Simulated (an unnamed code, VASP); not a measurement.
**ZrTeSe: VASP beside the unnamed code**

Wanted: the spread between two codes on one cell, functional and k mesh. Of the first pair: The structure shown is the start of the unnamed-code relaxation below; VASP solves that cell, so the two are compared at the walk's first step.

Calculated with the unnamed code; plane waves, with VASP 6.6.1 beside it; PBE.

## Step 1: The structure

The cell holds 3 atoms: 1 Zr, 1 Se and 1 Te. Its edges and angles: a = 3.750 Å, b = 3.750 Å, c = 30.000 Å, α = 90.0°, β = 90.0°, γ = 120.0°. Vacuum lies along c. The height across the vacuum is the one that the program set for its solve, not the one typed.

## Step 2: unnamed code: relaxation, PBE

The unnamed code runs on its PAW soft_1 files.

The two programs are compared at the cell with which this relaxation starts, whose forces are those of its first step.

File input.yaml:

```yaml
crystal:
  lattice:
    - [3.75, 0.0, 0.0]
    - [-1.875, 3.2476, 0.0]
    - [0.0, 0.0, 20.0]
  atoms:
    - { symbol: Zr, position: [0.0, 0.0, 0.5] }
    - { symbol: Se, position: [0.333333, 0.666667, 0.575] }
    - { symbol: Te, position: [0.666667, 0.333333, 0.42] }
  periodic: [true, true, false]
kpoints:
  mp_grid: { grid: [6, 6, 1] }
hamiltonian:
  xc: pbe
  pseudopotentials: { kind: paw, paw: { folder: soft_1 } }
scf:
  occupations: { method: gaussian, width: 0.1 }
output:
  forces: true
  stress: true
  eigenvalues: true
relax:
  adjacent_minimum: "off"
  f_tol: 0.05
  max_steps: 80
  cell: { stress_2d_tol: 0.02 }
```

The run is started by

```bash
> dft run input.yaml --threads 4 --pin off --max-ram 16384MiB --backend cpu --events-out ev --progress --plain --runs-dir out
```

Numbers of over 12 decimals in the logs are rounded to 6 here.

Log:

```text
Warning: crystal.periodic: the lattice vector that does not repeat stood 0.000° off the slab's normal, 20.000 Å along it as the deck builds it. The run solves the slab on a vector along the normal, 30.000 Å long, with every atom where it was (on the deck's vector they left 16.90 Å outside them, and the widest stretch free of ions among them is 1.60 Å). A fractional position that the run reports is one of the run's ce [...]
Warning: the atoms were moved onto the symmetric positions of the space group found under crystal.symmetry.tolerance 1.0e-5 (fractional; no operation is sought that the atoms, as they stand in a round, miss by more than twice it, and no atom is moved by as much as it), and the run uses the moved positions. Before a round's move an operation carried an atom to 3.75e-6 Å from where it should land, the largest such dist [...]
The last accepted step is kept in <dir> (removed where the run ends without a failure and the disk answers)
[...]
Crystal: 3 atoms, lattice volume = 390.038 Å³
Basis set: ecut = 420 eV, 7685 PW (Γ), exchange–correlation on 54×54×432 points (8 copies of the dense FFT grid, shifted against one another)
iter 1 solved again at ethr=6.07e-5 eV; its pass at ethr=3.10e-3 eV (dr2=2.67e-2 eV) is discarded
SCF iter   1: F=—  HF=-16636.354077 eV  |F-HF|=—  |Δ(HF+E_count)|=         —  Δρ=1.39e-3  dr2=2.67e-2  ethr=6.07e-5  ⟨swp⟩=2.1  Hψ=1340  notcnv=0
preconditioner: auto → LDOS  [insulator: Δε(μ)=0.151 eV  Ē_g=7.237 eV  σ=0.100 eV  W_gap=0.57  n_scr=36 (ndim 8)  ℏωp=7.5 eV  f_vac=0.759  D(μ)=1.26/eV (n_scr^D=6)  ε∞_Penn≈2.1  β→1.0]
SCF iter   2: F=—  HF=-16636.351623 eV  |F-HF|=—  |Δ(HF+E_count)|=   2.45e-3  Δρ=5.80e-4  dr2=7.29e-3  ethr=6.06e-5  ⟨swp⟩=2.1  Hψ=251  notcnv=0
SCF iter   3: F=—  HF=-16636.351144 eV  |F-HF|=—  |Δ(HF+E_count)|=   4.79e-4  Δρ=2.19e-4  dr2=2.08e-3  ethr=1.66e-5  ⟨swp⟩=2.7  Hψ=272  notcnv=0
SCF iter   4: F=—  HF=-16636.351001 eV  |F-HF|=—  |Δ(HF+E_count)|=   1.44e-4  Δρ=9.12e-5  dr2=7.52e-5  ethr=4.74e-6  ⟨swp⟩=2.1  Hψ=219  notcnv=0
SCF iter   5: F=—  HF=-16636.351065 eV  |F-HF|=—  |Δ(HF+E_count)|=   6.43e-5  Δρ=3.10e-5  dr2=1.16e-5  ethr=1.71e-7  ⟨swp⟩=3.6  Hψ=375  notcnv=0
SCF iter   6: F=—  HF=-16636.351067 eV  |F-HF|=—  |Δ(HF+E_count)|=   1.96e-6  Δρ=1.10e-5  dr2=3.69e-7  ethr=2.64e-8  ⟨swp⟩=2.7  Hψ=305  notcnv=0
SCF iter   7: F=-16636.351068 eV  HF=-16636.351068 eV  |F-HF|=3.46e-8  |Δ(HF+E_count)|=   1.00e-6  Δρ=2.15e-6  dr2=2.48e-8  ethr=6.82e-10  ⟨swp⟩=11.3  Hψ=1047  notcnv=0
SCF 4 converged in 7 iterations: F = -16636.351068 eV  dr2 = 2.48e-8
relax step   4: F+E_penalty+E_count = -16636.35106800 eV  Δ(F+E_penalty+E_count) = -3.664e-2 eV  max|allowed force component| = 1.204e-1 eV/Å  Δτ_max = 0.0673 Å  P = -0.043 N/m  Ω = 390.038 Å³  energy of the carried Pulay correction = -5.593e-4 eV  fix = [c, alpha, beta]  reactions: c -0.000 N/m  (7 SCF iters, dr2 threshold 3.00e-7 eV, accepted)
[...]
relax step   5: F+E_penalty+E_count = -16636.35176001 eV  Δ(F+E_penalty+E_count) = -6.920e-4 eV  max|allowed force component| = 1.405e-2 eV/Å  Δτ_max = 0.0061 Å  P = +0.019 N/m  Ω = 389.175 Å³  energy of the carried Pulay correction = -5.404e-4 eV  fix = [c, alpha, beta]  reactions: c +0.000 N/m  (5 SCF iters, dr2 threshold 3.00e-7 eV, accepted)
[...]
relax step   6: F+E_penalty+E_count = -16636.35218299 eV  Δ(F+E_penalty+E_count) = -4.230e-4 eV  max|allowed force component| = 1.404e-2 eV/Å  Δτ_max = 0.0000 Å  P = +0.015 N/m  Ω = 389.175 Å³  fix = [c, alpha, beta]  reactions: c +0.000 N/m  stress off target by 1.51e-2 N/m on what of the cell is left free  SCF on the basis re-selected at this cell (its energy is not comparable with the rows above)  (9 SCF iters)
basis re-selected at this cell: Δ(F+E_penalty+E_count) = -4.230e-4 eV, ΔP = -0.004 N/m vs the last step (what re-selecting the basis moved, of the pressure what is left beyond the Pulay correction that the steps carried, after the strain that the cell walked since its last selection, with what the two solves' SCF thresholds leave and, on support functions, any second-order correction that the steps lacked; it is no m [...]
SCF converged after 9 iterations
Free energy (F): -16636.352183 eV
Harris-Foulkes:  -16636.352183 eV  (|F-HF|=4.18e-10)
Internal energy: -16636.346100 eV  (E = F + TS)
E sigma→0 (E₀):  -16636.349142 eV
Entropy (-TS):   -0.006083 eV (-2.028 meV/atom)
Fermi energy:    -4.873034 eV
--- Per-component energies (eV) ---
  E_band       = -1398.510189
  E_kinetic    = 597.674391
  E_local      = -82475.064147  (includes V_loc(G=0)·N_el)
  E_nonlocal   = -214.581724
  E_hartree    = 40874.064817
  E_xc         = -362.103897
  E_vxc        = -374.803407  (∫ρ·V_xc dr)
  E_paw        = -9765.854168  (= ΣΔE_a)
  E_vpaw       = -679.864509  (= ΣTr[D̂ρ^β])
  E_aug_tail   = -0.000318  (compensation charges beyond the density's cutoff)
  E_ewald      = 34709.518945
  E_smearing   = -0.006083  (= −TS)
  E_closure    = -0.000000  (closes the sum)
  Σ components = -16636.352183   (vs F -16636.352183, Δ=0.00e0)
--- Forces (eV/Å), atoms counted from 1 ---
  atom   1  Zr     0.00000000    -0.00000000     0.00832978
  atom   2  Se    -0.00000000    -0.00000000     0.00570784
  atom   3  Te     0.00000000     0.00000000    -0.01403765
  max |Σ_I F_I| component: 2.96e-8 eV/Å
--- 2D stress c σ (N/m, compression-positive) ---
        0.015123      -0.000000       0.000000
       -0.000000       0.015123       0.000000
        0.000000       0.000000       0.000000
  P = ½ c Tr σ = 0.0151 N/m
--- Band table (eV; the first three rows and the last of 7) ---
  k-point 0: bands = ["-54.6739", "-52.3746", "-52.3746", "-52.3691", "-52.3668", "-52.3668", "-41.2069", "-41.2069", "-41.1707", "-41.1707", "-41.1528", "-32.6910", "-32.6328", "-32.6328", "-18.0714", "-16.1319", "-9.2724", "-7.6545", "-7.6545", "-6.5621", "-4.6641", "-4.6641", "-4.2276", "-4.2276", "-3.7747", "-1.1351", "-1.0109"]
  k-point 1: bands = ["-54.6721", "-52.3746", "-52.3742", "-52.3690", "-52.3668", "-52.3667", "-41.2068", "-41.2053", "-41.1712", "-41.1708", "-41.1520", "-32.6831", "-32.6683", "-32.6407", "-17.9278", "-15.9737", "-8.9597", "-8.2603", "-7.5886", "-6.5480", "-6.0764", "-5.4535", "-4.2756", "-3.4108", "-3.2656", "-1.9056", "-1.1745"]
  k-point 2: bands = ["-54.6684", "-52.3745", "-52.3735", "-52.3689", "-52.3668", "-52.3666", "-41.2067", "-41.2021", "-41.1722", "-41.1712", "-41.1503", "-32.7421", "-32.6633", "-32.6564", "-17.6571", "-15.5515", "-9.0663", "-8.4160", "-7.9346", "-7.5961", "-6.4846", "-5.8724", "-4.7380", "-2.9684", "-2.8613", "-1.2913", "-1.0475"]
  k-point 6: bands = ["-54.6656", "-52.3746", "-52.3728", "-52.3688", "-52.3666", "-52.3666", "-41.2034", "-41.2028", "-41.1726", "-41.1717", "-41.1492", "-32.7376", "-32.7262", "-32.6502", "-17.4647", "-15.1301", "-8.8374", "-8.7205", "-8.4817", "-7.4288", "-7.3908", "-7.1302", "-3.4500", "-3.2136", "-3.0764", "-1.5002", "-0.8662"]
--- Relaxed structure (5 steps of the walk, 5 accepted, 1 SCFs on fresh bases) ---
  F+E_penalty+E_count = -16636.35218299 eV   max|allowed force component| = 1.404e-2 eV/Å   (the final SCF, on the basis selected at the relaxed cell)
  cell:  # Å, volume = 389.1751 Å³
    - [3.870317, 0, 0]
    - [-1.935159, 3.351793, 0]
    - [0, 0, 30.0]
  atoms:
    - { symbol: Zr, position: [0, 0, 0.336766] }
    - { symbol: Se, position: [0.333333, 0.666667, 0.386523] }
    - { symbol: Te, position: [0.666667, 0.333333, 0.273377] }
```

Elapsed: 13 s, on 4 threads of Arm Neoverse V2, shared host; peak memory 0.69 GiB.

## Step 3: VASP: single point, PBE, start cell, pair 1

The same cell, functional, mesh and smearing now go to VASP, with its own data sets.

Lines of VASP's logs that name or quote its potential files are left out.

File INCAR:

```
SYSTEM = ZrTeSe
PREC = Accurate
ENCUT = 400
EDIFF = 1E-06
NELM = 120
ISMEAR = 0
SIGMA = 0.1
LREAL = .FALSE.
ALGO = Normal
GGA = PE
NBANDS = 18
LASPH = .TRUE.
LORBIT = 11
LWAVE = .FALSE.
LCHARG = .FALSE.
ISIF = 2
LDIPOL = .TRUE.
IDIPOL = 3
DIPOL = 0.5 0.5 0.332
LVHAR = .TRUE.
GGA_COMPAT = .FALSE.
NELMDL = -8
KPAR = 2
```

File POSCAR:

```
ZrTeSe
1.0
    3.7500030000      0.0000000000      0.0000000000
   -1.8750010000      3.2475980000      0.0000000000
    0.0000000000      0.0000000000     30.0000000000
Zr Se Te
1 1 1
Direct
    0.0000000000      0.0000000000      0.3333333333
    0.3333331931      0.6666665640      0.3833333333
    0.6666665402      0.3333334360      0.2800000000
```

File KPOINTS:

```
Automatic mesh
0
Gamma
6 6 1
0 0 0
```

The projector-augmented-wave data sets are Zr_sv, Se and Te (PBE family, release 64).

The run is started by

```bash
> mpirun -np 2 vasp_std
```

Log:

```text
[banner, memory and clock lines left out]
running    2 mpi-ranks, on    1 nodes
 distrk:  each k-point on    1 cores,    2 groups
 distr:  one band on    1 cores,    1 groups

 POSCAR found type information on POSCAR ZrSeTe
 POSCAR found :  3 types and       3 ions
 LDA part: xc-table for (Slater+PW92), standard interpolation
 POSCAR, INCAR and KPOINTS ok, starting setup
 FFT: planning ... GRIDC
 FFT: planning ... GRID_SOFT
 FFT: planning ... GRID
 WAVECAR not read
 entering main loop
       N       E                     dE             d eps       ncg     rms          rms(c)
DAV:   1     0.125758050342E+03    0.12576E+03   -0.91883E+03   340   0.788E+02
DAV:   2    -0.443017204804E+01   -0.13019E+03   -0.12757E+03   338   0.187E+02
DAV:   3    -0.185941188071E+02   -0.14164E+02   -0.14098E+02   478   0.527E+01
DAV:   4    -0.188486924403E+02   -0.25457E+00   -0.25401E+00   336   0.822E+00
DAV:   5    -0.188636538067E+02   -0.14961E-01   -0.14955E-01   414   0.141E+00
DAV:   6    -0.188638550231E+02   -0.20122E-03   -0.20120E-03   352   0.208E-01
DAV:   7    -0.188638618174E+02   -0.67944E-05   -0.67942E-05   398   0.309E-02
DAV:   8    -0.188638619790E+02   -0.16158E-06   -0.16151E-06   328   0.555E-03    0.165E+01
DAV:   9    -0.178813158163E+02    0.98255E+00   -0.33273E+00   290   0.106E+01    0.734E+00
DAV:  10    -0.178098027253E+02    0.71513E-01   -0.55939E-01   326   0.389E+00    0.214E+00
DAV:  11    -0.178097029985E+02    0.99727E-04   -0.57681E-02   348   0.141E+00    0.722E-01
DAV:  12    -0.178080274537E+02    0.16755E-02   -0.46897E-03   416   0.467E-01    0.436E-01
DAV:  13    -0.178065246114E+02    0.15028E-02   -0.31463E-03   362   0.375E-01    0.969E-02
DAV:  14    -0.178063277487E+02    0.19686E-03   -0.38546E-04   368   0.119E-01    0.451E-02
[...]
DAV:  20    -0.178068930696E+02   -0.49613E-04   -0.13001E-06   268   0.469E-03    0.182E-03
DAV:  21    -0.178069068761E+02   -0.13806E-04   -0.87532E-07   298   0.329E-03    0.206E-03
DAV:  22    -0.178069240271E+02   -0.17151E-04   -0.71301E-07   264   0.244E-03    0.145E-03
DAV:  23    -0.178069302094E+02   -0.61823E-05   -0.16235E-07   276   0.110E-03    0.108E-03
DAV:  24    -0.178069356600E+02   -0.54506E-05   -0.15122E-07   266   0.136E-03    0.998E-04
DAV:  25    -0.178069383031E+02   -0.26432E-05   -0.54870E-08   250   0.724E-04    0.630E-04
DAV:  26    -0.178069393199E+02   -0.10168E-05   -0.15702E-08   250   0.413E-04    0.114E-04
DAV:  27    -0.178069399211E+02   -0.60116E-06   -0.56487E-09   220   0.228E-04
   1 F= -.17806940E+02 E0= -.17803214E+02  d E =-.745246E-02
```

Parts of OUTCAR (step 3):

```text
ion  position               nearest neighbor table
   1  0.000  0.000  0.333-   2 2.63   2 2.63   2 2.63   3 2.69   3 2.69   3 2.69
   2  0.333  0.667  0.383-   1 2.63   1 2.63   1 2.63
   3  0.667  0.333  0.280-   1 2.69   1 2.69   1 2.69

  LATTYP: Found a hexagonal cell.
 ALAT       =     3.7500030000
 C/A-ratio  =     7.9999936000

 Subroutine GETGRP returns: Found  6 space group operations
 (whereof  6 operations were pure point group operations)

The static configuration has the point symmetry C_3v.

 Found      7 irreducible k-points:

   k-points           NKPTS =      7   k-points in BZ     NKDIM =      7   number of bands    NBANDS=     18

   dimension x,y,z NGX =    24 NGY =   24 NGZ =  196
   dimension x,y,z NGXF=    48 NGYF=   48 NGZF=  392

   ENCUT  =  400.0 eV  29.40 Ry    5.42 a.u.   6.12  6.12 48.92*2*pi/ulx,y,z

   NELECT =      24.0000    total number of electrons

 k-points in reciprocal lattice and weights: Automatic mesh
   0.00000000  0.00000000  0.00000000       0.028
   0.16666667  0.00000000  0.00000000       0.167
   0.33333333  0.00000000  0.00000000       0.167
   0.50000000  0.00000000  0.00000000       0.083
   0.16666667  0.16666667  0.00000000       0.167
   0.33333333  0.16666667  0.00000000       0.333
   0.33333333  0.33333333  0.00000000       0.056

 dipolmoment           0.000000      0.000000      0.029925 electrons x Angstroem

 average (electrostatic) potential at core
       1 -86.6784       2 -60.5452       3 -96.5995

 E-fermi :  -2.4648

 k-point     1 :       0.0000    0.0000    0.0000
  band No.  band energies     occupation
    ...
      6     -14.1544      2.00000
      7      -7.2348      2.00000
      8      -5.5366      2.00000
      9      -5.5366      2.00000
     10      -4.0028      2.00000
     11      -2.3793      0.22690
     12      -2.3793      0.22689
     13      -1.8797      0.00000
     14      -1.8796      0.00000
     15      -1.1838      0.00000
    ...

 k-point     2 :       0.1667    0.0000    0.0000
  band No.  band energies     occupation
    ...
      8      -6.1868      2.00000
      9      -5.3962      2.00000
     10      -4.4048      2.00000
     11      -3.4325      2.00000
     12      -3.3647      2.00000
     13      -1.8441      0.00000
     14      -0.8358      0.00000
     15      -0.5931      0.00000
     16       1.0376      0.00000
     17       2.0339      0.00000
    ...

 k-point     3 :       0.3333    0.0000    0.0000
  band No.  band energies     occupation
    ...
      8      -6.3658      2.00000
      9      -5.7895      2.00000
     10      -5.3344      2.00000
     11      -3.8991      2.00000
     12      -3.8160      2.00000
     13      -2.3233      0.04545
     14      -0.3180      0.00000
     15      -0.0319      0.00000
     16       1.6230      0.00000
     17       2.1940      0.00000
    ...

  Total        6.4472367      6.4472373      7.5054009      0.0000010      0.0000000      0.0000000
  in kB       28.2728158     28.2728182     32.9131420      0.0000044      0.0000000      0.0000000
  external PRESSURE =      29.8195920 kB  Pullay stress =       0.0000000 kB

  energy-cutoff  :      400.00
  volume of cell :      365.36
      direct lattice vectors                 reciprocal lattice vectors
     3.750003000  0.000000000  0.000000000     0.266666453  0.153959901  0.000000000
    -1.875001000  3.247598000  0.000000000     0.000000000  0.307919884  0.000000000
     0.000000000  0.000000000 30.000000000     0.000000000  0.000000000  0.033333333

 POSITION                                       TOTAL-FORCE (eV/Angst)
 -----------------------------------------------------------------------------------
      0.00000      0.00000     10.00000        -0.000000      0.000000      2.593671
     -0.00000      2.16506     11.50000         0.000000      0.000000      1.097393
      1.87500      1.08253      8.40000        -0.000000     -0.000000     -3.691064
 -----------------------------------------------------------------------------------
    total drift:                                0.000292      0.000029      0.000215

  FREE ENERGIE OF THE ION-ELECTRON SYSTEM (eV)
  ---------------------------------------------------
  free  energy   TOTEN  =       -17.8069399211 eV

  energy  without entropy=      -17.7994874581  energy(sigma->0) =      -17.80321369

 vacuum level on the upper side and lower side of the slab         2.631         2.186

 total charge
# of ion       s       p       d       tot
------------------------------------------
    1        2.182   6.024   1.668   9.875
    2        1.463   2.424   0.032   3.920
    3        1.376   2.164   0.046   3.586
--------------------------------------------------
tot          5.022  10.613   1.746  17.381

[... 3 further parts left out ...]
```

The run ends at a pressure of 2.98 GPa, with forces up to 3.7 eV/Å.

## Step 4: Side by side

Known differences besides the potentials themselves: the unnamed code cuts the interaction across the vacuum, VASP repeats the sheet with a dipole correction (LDIPOL); the data sets hold 44 valence electrons in the unnamed code (on its PAW soft_1 files) and 24 in VASP; the unnamed code takes its cutoff from its data sets, VASP runs at 400 eV. Total energies have different zeros and are not compared.

Forces (eV/Å; atoms numbered as in POSCAR):

```
atom       unnamed x, y, z          VASP x, y, z
 Zr1   0.000, 0.000, 2.601   0.000, 0.000, 2.594
 Se2   0.000, 0.000, 1.074   0.000, 0.000, 1.097
 Te3  0.000, 0.000, -3.676  0.000, 0.000, -3.691
```

The forces differ by 9.6 meV/Å r.m.s., which is 0.6 % of the r.m.s. force of 1.548 eV/Å (both taken over all components). Where the cell holds vacuum, a pressure given here is an average over it and none of the material.

## Step 5: unnamed code: relaxation, PBE

This run makes the geometry at which the two programs are then compared.

The structure compared here is the end of the unnamed-code relaxation.

This is the run of step 2 again, met here at its other cell.

## Step 6: VASP: single point, PBE, relaxed cell, pair 2

The same cell, functional, mesh and smearing now go to VASP, with its own data sets.

INCAR is that of step 3.

File POSCAR:

```
ZrTeSe
1.0
    3.8703172540      0.0000000000      0.0000000000
   -1.9351586270      3.3517930627      0.0000000000
    0.0000000000      0.0000000000     30.0000000000
Zr Se Te
1 1 1
Direct
    0.0000000000      0.0000000000      0.3367659596
    0.3333333333      0.6666666667      0.3865234776
    0.6666666667      0.3333333333      0.2733772295
```

KPOINTS is that of step 3.

The run is started by

```bash
> mpirun -np 2 vasp_std
```

Log:

```text
[... set-up lines as in an earlier step ...]
 entering main loop
       N       E                     dE             d eps       ncg     rms          rms(c)
DAV:   1     0.160060642071E+03    0.16006E+03   -0.85163E+03   332   0.775E+02
DAV:   2    -0.185491715930E+01   -0.16192E+03   -0.15840E+03   350   0.190E+02
DAV:   3    -0.194079716842E+02   -0.17553E+02   -0.17481E+02   460   0.609E+01
DAV:   4    -0.198550225163E+02   -0.44705E+00   -0.44512E+00   398   0.938E+00
[...]
DAV:  25    -0.185109749778E+02   -0.19761E-05   -0.26779E-08   226   0.492E-04    0.125E-04
DAV:  26    -0.185109764700E+02   -0.14922E-05   -0.35755E-08   234   0.425E-04    0.918E-05
DAV:  27    -0.185109767024E+02   -0.23244E-06   -0.16445E-09   196   0.147E-04
   1 F= -.18510977E+02 E0= -.18507923E+02  d E =-.610750E-02
```

From OUTCAR (step 6):

```text
  Total        0.0087733      0.0087733      0.0443141      0.0000000      0.0000000      0.0000000
  in kB        0.0361183      0.0361183      0.1824347      0.0000000      0.0000000      0.0000000
  external PRESSURE =       0.0848905 kB  Pullay stress =       0.0000000 kB

 POSITION                                       TOTAL-FORCE (eV/Angst)
 -----------------------------------------------------------------------------------
      0.00000      0.00000     10.10298         0.000000      0.000000      0.005066
     -0.00000      2.23453     11.59570        -0.000000     -0.000000      0.022338
      1.93516      1.11726      8.20132         0.000000      0.000000     -0.027404
 -----------------------------------------------------------------------------------
    total drift:                                0.000000     -0.000000      0.000059

  FREE ENERGIE OF THE ION-ELECTRON SYSTEM (eV)
  ---------------------------------------------------
  free  energy   TOTEN  =       -18.5109767024 eV

  energy  without entropy=      -18.5048691985  energy(sigma->0) =      -18.50792295

[... 1 part as in an earlier step ...]

[... 2 further parts left out ...]
[key lines of the parts left out:]
E-fermi :  -2.5841
```

The run ends at a pressure of 0.01 GPa, with forces up to 0.027 eV/Å.

(Continued in part 2 of 2.)

[Lines on the potential files, build, host, timing and source positions are cut from VASP's logs without a mark.]

[Logs are printed without paths, hosts, clocks, repeated set-up lines and the standing remarks that a program may print on its own settings, such as how far it seeks lower states.]

[Hosts, paths, dates, database ids (printed as entryN), source tags and the programs' standing remarks are cut or masked in the printed files.]

[VASP runs that did not converge can be left out without a line of their own.]
